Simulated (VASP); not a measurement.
Write the native input for VASP 6.6.1 that does the following.

```
Task                   : relaxation of cell and atoms
Functional             : PBE
Potentials or basis    : VASP PAW PBE potentials, release 64 (Be, V_sv)
Cutoff                 : 600 eV
k mesh                 : 8 × 8 × 8
Occupations            : methfessel-paxton, width 0.1 eV
Spin                   : collinear spin, ferromagnetic start
Starting moments       : [0.0, 0.0, 0.0, 2.0] μB
Further INCAR settings : ALGO = Normal; EDIFF = 1e-07; IBRION = 2; EDIFFG = -0.01; NSW = 60; ISIF = 3
```

The structure of Be3V lies in POSCAR:

```
Be3V
1.0
    3.3333928800      0.0000000000      0.0000000000
    0.0000000000      3.3333928800      0.0000000000
    0.0000000000      0.0000000000      3.3333928800
Be V
3 1
Direct
    0.0000000000      0.5000000000      0.5000000000
    0.5000000000      0.0000000000      0.5000000000
    0.5000000000      0.5000000000      0.0000000000
    0.0000000000      0.0000000000      0.0000000000
```

The cell was built by a generator and needn't be a form met in nature.

The input as run:

INCAR

```
SYSTEM = Be3V
PREC     = Accurate       ! precision mode
ENCUT    = 600            ! plane-wave cutoff, eV
EDIFF    = 1E-7           ! SCF threshold, eV
ISMEAR   = 1              ! smearing method
SIGMA    = 0.1            ! smearing width, eV
LREAL    = .False.        ! projectors in reciprocal space
LASPH    = .True.         ! aspherical terms in the spheres
NELM     = 100            ! most SCF steps
ALGO     = Normal         ! electronic algorithm
ISIF     = 3              ! what is computed and relaxed
LWAVE    = .False.        ! write WAVECAR
LCHARG   = .False.        ! write CHGCAR
ISPIN    = 2              ! spin polarisation
MAGMOM   = 0 0 0 2        ! initial moments
LORBIT   = 11             ! projections on sites
LMAXMIX  = 4              ! l up to which the mixer works
GGA      = PE             ! functional
IBRION   = 2              ! ionic algorithm
NSW      = 60             ! ionic steps
EDIFFG   = -0.01          ! ionic threshold
```

KPOINTS

```
Automatic mesh
0
Gamma
  8 8 8
  0 0 0
```

Potentials or basis: VASP PAW PBE potentials, release 64 (Be, V_sv).

The run is started by

```bash
$ cat potpaw_PBE.64/Be/POTCAR potpaw_PBE.64/V_sv/POTCAR > POTCAR
$ mpirun -np 1 vasp_std > vasp.out
```

Results of the run:

```json
{
 "Relaxed volume": "9.52 Å³/atom",
 "Relaxed cell": "a = 3.364 Å, b = 3.364 Å, c = 3.364 Å, α = 90.00°, β = 90.00°, γ = 90.00°",
 "Space group after relaxing (to 0.05 Å)": "Pm-3m (No. 221)",
 "Energy gained by relaxing": "3.3 meV/atom",
 "Ionic steps": "3",
 "Pressure after relaxing": "0.0 GPa",
 "Band gap on the k mesh": "none (metal or under the smearing width)",
 "Net moment": "0.01 μB per cell",
 "Valence electrons inside the program's atomic spheres": "Be 1.15; V 11.67"
}
```

It took 90 s on 1 thread of Intel(R) Xeon(R) Platinum 8488C (Sapphire Rapids) (shared host), peak memory 0.2 GiB.
